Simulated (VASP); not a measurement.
# YTe (Fm-3m) in VASP: notebook

YTe is run at these levels: PBEsol; tasks: single point.

Program: VASP 6.6.1. These are calculated values, not measurements. Logs are shortened: lines on timing, memory, paths and dates and some standing lists are left out, and cuts for length are marked.

### 1 The cell of the first run

It takes space group Fm-3m (No. 225, cubic). Conventional cell: a = 6.079 Å, b = 6.079 Å, c = 6.079 Å, α = 90.00°, β = 90.00°, γ = 90.00°. Within 4.0 Å of Y (site symmetry m-3m) lie 6 Te at 3.04 Å. Within 4.0 Å of Te (site symmetry m-3m) lie 6 Y at 3.04 Å.

### 2 Single point, PBEsol (28.08 Å³/atom)

INCAR

```
SYSTEM = YTe
PREC     = Accurate       ! precision mode
ENCUT    = 500            ! plane-wave cutoff, eV
EDIFF    = 1E-6           ! SCF threshold, eV
ISMEAR   = 0              ! smearing method
SIGMA    = 0.05           ! smearing width, eV
LREAL    = .FALSE.        ! projectors in reciprocal space
LASPH    = .TRUE.         ! aspherical terms in the spheres
NELM     = 120            ! most SCF steps
ALGO     = Normal         ! electronic algorithm
ISIF     = 2              ! what is computed and relaxed
LWAVE    = .FALSE.        ! write WAVECAR
LCHARG   = .TRUE.         ! write CHGCAR
GGA      = PS             ! functional
LELF     = .TRUE.         ! ELF
LVHAR    = .TRUE.       
NBANDS   = 16             ! bands
GGA_COMPAT= .FALSE.
```

KPOINTS

```
regular mesh
0
G
  10 10 10
  0 0 0
```

POSCAR

```
YTe
1.0
    0.0000000000      3.0393672383      3.0393672383
    3.0393672383      0.0000000000      3.0393672383
    3.0393672383      3.0393672383      0.0000000000
Y Te
1 1
Direct
    0.5000000000      0.5000000000      0.5000000000
    0.0000000000      0.0000000000      0.0000000000
```

Potentials or basis: VASP PAW PBE potentials, release 64 (Y_sv, Te).

Launch:

```
cat potpaw_PBE.64/Y_sv/POTCAR potpaw_PBE.64/Te/POTCAR > POTCAR
mpirun -np 1 vasp_std > vasp.out
```

OUTCAR:

```text
SYSTEM = YTe
   PREC = Accurate
   ENCUT = 500
   EDIFF = 1E-6
   ISMEAR = 0
   LREAL = .FALSE.
   LASPH = .TRUE.
   NELM = 120
   ISIF = 2
   GGA = PS

 ion  position               nearest neighbor table
   1  0.500  0.500  0.500-   2 3.04   2 3.04   2 3.04   2 3.04   2 3.04   2 3.04
   2  0.000  0.000  0.000-   1 3.04   1 3.04   1 3.04   1 3.04   1 3.04   1 3.04

  LATTYP: Found a face centered cubic cell.
 ALAT       =     6.0787344766

  Lattice vectors:

 A1 = (   0.0000000000,   3.0393672383,   3.0393672383)
 A2 = (   3.0393672383,   0.0000000000,   3.0393672383)
 A3 = (   3.0393672383,   3.0393672383,   0.0000000000)

Analysis of symmetry for initial positions (statically):
=====================================================================
 Subroutine PRICEL returns:
 Original cell was already a primitive cell.

 Routine SETGRP: Setting up the symmetry group for a
 face centered cubic supercell.

 Subroutine GETGRP returns: Found 48 space group operations
 (whereof 48 operations were pure point group operations)
 out of a pool of 48 trial point group operations.

The static configuration has the point symmetry O_h .

Analysis of symmetry for dynamics (positions and initial velocities):
=====================================================================
 Subroutine PRICEL returns:
 Original cell was already a primitive cell.

 Routine SETGRP: Setting up the symmetry group for a
 face centered cubic supercell.

 Subroutine GETGRP returns: Found 48 space group operations
 (whereof 48 operations were pure point group operations)
 out of a pool of 48 trial point group operations.

The dynamic configuration has the point symmetry O_h .

 Subroutine INISYM returns: Found 48 space group operations
 (whereof 48 operations are pure point group operations),
 and found     1 'primitive' translations

----------------------------------------------------------------------------------------

                                     Primitive cell

  volume of cell :      56.1538

  direct lattice vectors                    reciprocal lattice vectors
     0.000000000  3.039367238  3.039367238    -0.164507926  0.164507926  0.164507926
     3.039367238  0.000000000  3.039367238     0.164507926 -0.164507926  0.164507926
     3.039367238  3.039367238  0.000000000     0.164507926  0.164507926 -0.164507926

  length of vectors
     4.298314369  4.298314369  4.298314369     0.284936086  0.284936086  0.284936086

  position of ions in fractional coordinates (direct lattice)
     0.500000000  0.500000000  0.500000000
     0.000000000  0.000000000  0.000000000

  ion indices of the primitive-cell ions
   primitive index   ion index
                 1           1
                 2           2

----------------------------------------------------------------------------------------

 KPOINTS: regular mesh

Automatic generation of k-mesh.
 Grid dimensions read from file:
 generate k-points for:   10   10   10

 Generating k-lattice:

  Cartesian coordinates                     Fractional coordinates (reciprocal lattice)
    -0.016450793  0.016450793  0.016450793     0.100000000  0.000000000  0.000000000
     0.016450793 -0.016450793  0.016450793     0.000000000  0.100000000  0.000000000
     0.016450793  0.016450793 -0.016450793     0.000000000  0.000000000  0.100000000

  Length of vectors
     0.028493609  0.028493609  0.028493609

  Shift w.r.t. Gamma in fractional coordinates (k-lattice)
     0.000000000  0.000000000  0.000000000

 Subroutine IBZKPT returns following result:
 ===========================================

 Found     47 irreducible k-points:

 Following reciprocal coordinates:
            Coordinates               Weight
  0.000000  0.000000  0.000000      1.000000
  0.100000  0.000000  0.000000      8.000000
  0.200000  0.000000  0.000000      8.000000
  0.300000  0.000000  0.000000      8.000000
  0.400000  0.000000  0.000000      8.000000
  0.500000  0.000000  0.000000      4.000000
[... 16 lines left out ...]
  0.300000  0.300000  0.000000      6.000000
  0.400000  0.300000  0.000000     24.000000
 [... further k-points ...]
   k-points           NKPTS =     47   k-points in BZ     NKDIM =     47   number of bands    NBANDS=     16
   number of dos      NEDOS =    301   number of ions     NIONS =      2
   total plane-waves  NPLWV =  32768
   dimension x,y,z NGX =    32 NGY =   32 NGZ =   32
   dimension x,y,z NGXF=    64 NGYF=   64 NGZF=   64
   ions per type =               1   1
   NGX,Y,Z   is equivalent  to a cutoff of  12.38, 12.38, 12.38 a.u.
   NGXF,Y,Z  is equivalent  to a cutoff of  24.75, 24.75, 24.75 a.u.
 SYSTEM =  YTe
   PREC   = accura    normal or accurate (medium, high low for compatibility)
   ISTART =      0    job   : 0-new  1-cont  2-samecut
   ICHARG =      2    charge: 1-file 2-atom 10-const
   ISPIN  =      1    spin polarized calculation?
   LNONCOLLINEAR =      F non collinear calculations
   LSORBIT =      F    spin-orbit coupling
   LASPH  =      T    aspherical Exc in radial PAW
   ENCUT  =  500.0 eV  36.75 Ry    6.06 a.u.   7.84  7.84  7.84*2*pi/ulx,y,z
   NELM   =    120;   NELMIN=  2; NELMDL= -5     # of ELM steps
   EDIFF  = 0.1E-05   stopping-criterion for ELM
   LREAL  =      F    real-space projection
   EDIFFG = 0.1E-04   stopping-criterion for IOM
   NSW    =      0    number of steps for IOM
   IBRION =     -1    ionic relax: 0-MD 1-quasi-New 2-CG
   NFREE  =      0    steps in history (QN), initial steepest desc. (CG)
   ISIF   =      2    stress and relaxation
   ISYM   =      2    0-nonsym 1-usesym 2-fastsym
   POTIM  = 0.5000    time-step for ionic-motion
   TEBEG  =    0.0;   TEEND  =   0.0 temperature during run
   PSTRESS=    0.0 pullay stress
   NELECT =      17.0000    total number of electrons
   NUPDOWN=      -1.0000    fix difference up-down
   EMIN   =  10.00;   EMAX   =-10.00  energy-range for DOS
   EFERMI =   0.00;   METHOD = LEGACY
   ISMEAR =     0;   SIGMA  =   0.05  broadening in eV -4-tet -1-fermi 0-gaus
   EFERMI_NEDOS =   21; number of points for ismear=-14 and -15
   IALGO  =     38    algorithm
   IMIX   =      4    mixing-type and parameters
     AMIX     =   0.40;   BMIX     =  1.00
     AMIX_MAG =   1.60;   BMIX_MAG =  1.00
  volume/ion in A,a.u.               =      28.08       189.47
  Fermi-wavevector in a.u.,A,eV,Ry     =   1.099254  2.077288 16.440720  1.208359
  Thomas-Fermi vector in A             =   2.235645
   LORBIT       =      0    0 simple, 1 ext, 2 COOP (PROOUT), +10 PAW based schemes
   GGA     = PS    functional components
   LHFCALC =     F    Hartree Fock is set to
   AEXX    =    0.0000 exact exchange contribution
   IVDW    =     0    specifies the selected vdW correction
   LEPSILON=     F    determine dielectric tensor
   LRPA    =     F    only Hartree local field effects (RPA)
 non-spin polarized calculation
 Gauss-broadening in eV      SIGMA  =   0.05
  energy-cutoff  :      500.00
  volume of cell :       56.15
 maximum number of plane-waves:      1458
   NGX = 15   NGY = 15   NGZ = 15

 number of electron      17.0000001 magnetization

 Free energy of the ion-electron system (eV)
  ---------------------------------------------------
  ext. energy  EPLUGINS =         0.00000000
  ---------------------------------------------------
  free energy    TOTEN  =       -13.09166218 eV

  energy without entropy =      -13.09131966  energy(sigma->0) =      -13.09149092

 E-fermi :   6.9851     XC(G=0): -10.0762

 val. band max:        6.8871019241   @ k =  -0.4000   0.3000   0.0000
 cond. band min:       7.0333589146   @ k =   0.2000   0.0000   0.0000
 fundamental gap:      0.1462569905
 Fermi energy:         6.9850938596

 k-point     1 :       0.0000    0.0000    0.0000
  band No.  band energies     occupation
      1     -36.6998      2.00000
      2     -16.7207      2.00000
      3     -16.7207      2.00000
      4     -16.7207      2.00000
      5      -6.3441      2.00000
      6       4.7725      2.00000
[... 8 lines left out ...]
     15      12.1516      0.00000
     16      17.3793      0.00000

 k-point     2 :       0.1000    0.0000    0.0000
  band No.  band energies     occupation
      1     -36.6991      2.00000
      2     -16.7355      2.00000
      3     -16.7213      2.00000
      4     -16.7213      2.00000
      5      -6.2513      2.00000
      6       4.0381      2.00000
[... 8 lines left out ...]
     15      12.5005      0.00000
     16      15.8524      0.00000

 k-point     3 :       0.2000    0.0000    0.0000
  band No.  band energies     occupation
      1     -36.6973      2.00000
      2     -16.7737      2.00000
      3     -16.7228      2.00000
      4     -16.7228      2.00000
      5      -5.9942      2.00000
      6       2.7918      2.00000
[... 8 lines left out ...]
     15      13.1114      0.00000
     16      14.8089      0.00000

 k-point     4 :       0.3000    0.0000    0.0000
  band No.  band energies     occupation
      1     -36.6951      2.00000
      2     -16.8202      2.00000
      3     -16.7247      2.00000
      4     -16.7247      2.00000
      5      -5.6402      2.00000
      6       1.6565      2.00000
[... 8 lines left out ...]
     15      13.4487      0.00000
     16      13.7087      0.00000

 k-point     5 :       0.4000    0.0000    0.0000
  band No.  band energies     occupation
      1     -36.6933      2.00000
      2     -16.8571      2.00000
      3     -16.7262      2.00000
      4     -16.7262      2.00000
      5      -5.3118      2.00000
      6       0.8513      2.00000
[... 8 lines left out ...]
     15      12.6416      0.00000
     16      12.6416      0.00000

 k-point     6 :       0.5000    0.0000    0.0000
  band No.  band energies     occupation
      1     -36.6926      2.00000
      2     -16.8710      2.00000
      3     -16.7268      2.00000
      4     -16.7268      2.00000
      5      -5.1723      2.00000
      6       0.5530      2.00000
[... 8 lines left out ...]
     15      12.4341      0.00000
     16      12.4341      0.00000
[... 267 lines left out ...]
 k-point    21 :      -0.3000    0.2000    0.0000
  band No.  band energies     occupation
      1     -36.6926      2.00000
      2     -16.8313      2.00000
      3     -16.7638      2.00000
      4     -16.7270      2.00000
      5      -5.3551      2.00000
      6       1.2232      2.00000
[... 8 lines left out ...]
     15      13.1172      0.00000
     16      13.1683      0.00000

 k-point    22 :      -0.2000    0.2000    0.0000
  band No.  band energies     occupation
      1     -36.6943      2.00000
      2     -16.8098      2.00000
      3     -16.7540      2.00000
      4     -16.7216      2.00000
      5      -5.5868      2.00000
      6       1.6634      2.00000
[... 8 lines left out ...]
     15      13.3393      0.00000
     16      13.7656      0.00000

 k-point    23 :       0.3000    0.3000    0.0000
  band No.  band energies     occupation
      1     -36.6934      2.00000
      2     -16.7988      2.00000
      3     -16.7500      2.00000
      4     -16.7500      2.00000
      5      -5.6584      2.00000
      6       1.7207      2.00000
[... 8 lines left out ...]
     15      14.4161      0.00000
     16      14.4557      0.00000

 k-point    24 :       0.4000    0.3000    0.0000
  band No.  band energies     occupation
      1     -36.6919      2.00000
      2     -16.8162      2.00000
      3     -16.7579      2.00000
      4     -16.7542      2.00000
      5      -5.5301      2.00000
      6       1.6167      2.00000
[... 8 lines left out ...]
     15      13.7933      0.00000
     16      14.5370      0.00000

 [... further k-points ...]

------------------------ aborting loop because EDIFF is reached ----------------------------------------

  FORCE on cell =-STRESS in cart. coord.  units (eV):
  Direction    XX          YY          ZZ          XY          YZ          ZX
  --------------------------------------------------------------------------------------
  -------------------------------------------------------------------------------------
  Total        0.0283042      0.0283042      0.0283042     -0.0000000      0.0000000      0.0000000
  in kB        0.8075733      0.8075733      0.8075733     -0.0000000      0.0000000      0.0000000
  external PRESSURE =       0.8075733 kB  Pullay stress =       0.0000000 kB

 VOLUME and BASIS-vectors are now :
 -----------------------------------------------------------------------------
  energy-cutoff  :      500.00
  volume of cell :       56.15
      direct lattice vectors                 reciprocal lattice vectors
     0.000000000  3.039367238  3.039367238    -0.164507926  0.164507926  0.164507926
     3.039367238  0.000000000  3.039367238     0.164507926 -0.164507926  0.164507926
     3.039367238  3.039367238  0.000000000     0.164507926  0.164507926 -0.164507926

 POSITION                                       TOTAL-FORCE (eV/Angst)
 -----------------------------------------------------------------------------------
      3.03937      3.03937      3.03937        -0.000000     -0.000000     -0.000000
      0.00000      0.00000      0.00000         0.000000      0.000000      0.000000
 -----------------------------------------------------------------------------------
    total drift:                                0.000000     -0.000000      0.000000

  FREE ENERGIE OF THE ION-ELECTRON SYSTEM (eV)
  ---------------------------------------------------
  free  energy   TOTEN  =       -13.0916621793 eV

  energy  without entropy=      -13.0913196573  energy(sigma->0) =      -13.09149092
```

Wall time 52 s (1 thread of Intel Xeon 8259CL, shared host); peak memory 0.21 GiB.

What came out:

```yaml
Free_energy: -13.0917 eV
Pressure: 0.1 GPa
Band_gap_on_the_k_mesh: zero (an odd number of electrons rules out a gap without spin polarisation)
```

Levels at points of the mesh, in eV from the Fermi level:
```tsv
k point	band 7	band 8	band 9	band 10	band 11	band 12
(0.00, 0.00, 0.00)	-2.21	-2.21	-0.32	-0.32	-0.32	0.31
(0.50, 0.00, 0.00)	-4.21	-4.21	1.53	1.76	1.76	1.91
(0.50, 0.50, 0.00)	-3.36	-3.36	-2.00	1.24	1.45	2.56
```

Caveat: the PAW data sets were made with another functional, which shifts forces and pressure a little; spin-orbit coupling is left out, which moves the levels of the heavy elements; an odd number of electrons without spin polarisation forces a metal; a magnetic or distorted state may lie lower.

### 3 Single point, PBEsol

This run uses another cell than the first one, of 28.59 Å³/atom.

INCAR

```
ALGO     = Normal         # electronic algorithm
EDIFF    = 1E-6           # SCF threshold, eV
ENCUT    = 500            # plane-wave cutoff, eV
GGA      = PS             # functional
GGA_COMPAT= F            
ISIF     = 2              # what is computed and relaxed
ISMEAR   = 0              # smearing method
LASPH    = T              # aspherical terms in the spheres
LCHARG   = F              # write CHGCAR
LREAL    = F              # projectors in reciprocal space
LWAVE    = F              # write WAVECAR
NBANDS   = 16             # bands
NELM     = 120            # most SCF steps
PREC     = Accurate       # precision mode
SIGMA    = 0.05           # smearing width, eV
```

KPOINTS

```
k-points
0
Gamma
  10 10 10
```

POSCAR

```
YTe
1.0
    0.0000000000      3.0576239292      3.0576239292
    3.0576239292      0.0000000000      3.0576239292
    3.0576239292      3.0576239292      0.0000000000
Y Te
1 1
Direct
    0.5000000000      0.5000000000      0.5000000000
    0.0000000000      0.0000000000      0.0000000000
```

Potentials or basis: VASP PAW PBE potentials, release 64 (Y_sv, Te).

Launch:

```
cat potpaw_PBE.64/Y_sv/POTCAR potpaw_PBE.64/Te/POTCAR > POTCAR
mpirun -np 1 vasp_std > vasp.out
```

Wall time 50 s (1 thread of Intel Xeon 8259CL, shared host); peak memory 0.21 GiB.

Results (log left out):

```yaml
Free_energy: -13.0882 eV
Pressure: -1.1 GPa
Band_gap_on_the_k_mesh: zero (an odd number of electrons rules out a gap without spin polarisation)
```

Levels at points of the mesh, in eV from the Fermi level:
| k point | band 5 | band 6 | band 7 | band 8 | band 9 | band 10 | band 11 | band 12 | band 13 | band 14 |
| --- | --- | --- | --- | --- | --- | --- | --- | --- | --- | --- |
| (0.00, 0.00, 0.00) | -13.26 | -2.23 | -2.23 | -2.23 | -0.30 | -0.30 | -0.30 | 0.30 | 0.30 | 1.33 |
| (0.50, 0.00, 0.00) | -12.14 | -6.36 | -4.17 | -4.17 | 1.50 | 1.72 | 1.72 | 1.86 | 4.48 | 4.48 |
| (0.50, 0.50, 0.00) | -12.44 | -5.16 | -3.37 | -3.37 | -1.95 | 1.21 | 1.37 | 2.50 | 2.50 | 3.20 |

Caveat: the PAW data sets were made with another functional, which shifts forces and pressure a little; spin-orbit coupling is left out, which moves the levels of the heavy elements; an odd number of electrons without spin polarisation forces a metal; a magnetic or distorted state may lie lower.

### 4 Single point, PBEsol (28.36 Å³/atom)

This run uses another cell than the first one, of 28.36 Å³/atom.

INCAR

```
SYSTEM = YTe
  PREC = Accurate
  ENCUT = 500
  EDIFF = 1E-6
  ISMEAR = 0
  SIGMA = 0.05
  LREAL = .False.
  LASPH = .True.
  NELM = 120
  ALGO = Normal
  ISIF = 2
  LWAVE = .False.
  LCHARG = .False.
  GGA = PS
  NBANDS = 16
  GGA_COMPAT = .False.
```

KPOINTS

```
Automatic mesh
0
Gamma
  10 10 10
  0 0 0
```

POSCAR

```
YTe
1.0
    0.0000000000      3.0495162937      3.0495162937
    3.0495162937      0.0000000000      3.0495162937
    3.0495162937      3.0495162937      0.0000000000
Y Te
1 1
Direct
    0.5000000000      0.5000000000      0.5000000000
    0.0000000000      0.0000000000      0.0000000000
```

Launch:

```
cat potpaw_PBE.64/Y_sv/POTCAR potpaw_PBE.64/Te/POTCAR > POTCAR
mpirun -np 1 vasp_std > vasp.out
```

It took 54 s on 1 thread of Intel Xeon 8259CL, shared host; peak memory 0.21 GiB.

Results (log left out):

```yaml
Free_energy: -13.0907 eV
Pressure: -0.6 GPa
Band_gap_on_the_k_mesh: zero (an odd number of electrons rules out a gap without spin polarisation)
```

Levels at points of the mesh, in eV from the Fermi level:
```csv
k point,band 7,band 8,band 9,band 10,band 11,band 12
"(0.00, 0.00, 0.00)",-2.22,-2.22,-0.31,-0.31,-0.31,0.30
"(0.50, 0.00, 0.00)",-4.19,-4.19,1.51,1.74,1.74,1.88
"(0.50, 0.50, 0.00)",-3.37,-3.37,-1.97,1.23,1.41,2.52
```

Caveat: the PAW data sets were made with another functional, which shifts forces and pressure a little; spin-orbit coupling is left out, which moves the levels of the heavy elements; an odd number of electrons without spin polarisation forces a metal; a magnetic or distorted state may lie lower.

### 5 The runs side by side

| cell | gap on the mesh (eV) | pressure (GPa) |
| --- | --- | --- |
| a = 4.298 Å, angles 60.0°, 2 atoms | none | 0.1 |
| a = 4.324 Å, angles 60.0°, 2 atoms | none | -1.1 |
| a = 4.313 Å, angles 60.0°, 2 atoms | none | -0.6 |

Alike in all rows: task single point; level PBEsol; potentials or basis VASP PAW PBE potentials, release 64 (Y_sv, Te); no spin polarisation; k mesh 10 × 10 × 10; cutoff (eV) 500; smearing gaussian 0.05 eV.

Caveats: the PAW data sets were made with another functional, which shifts forces and pressure a little; spin-orbit coupling is left out, which moves the levels of the heavy elements; an odd number of electrons without spin polarisation forces a metal; a magnetic or distorted state may lie lower.

Absolute energies hang on the potentials; compare differences alone.

The gap in the log of VASP goes by the Fermi energy; the results here count the filled bands.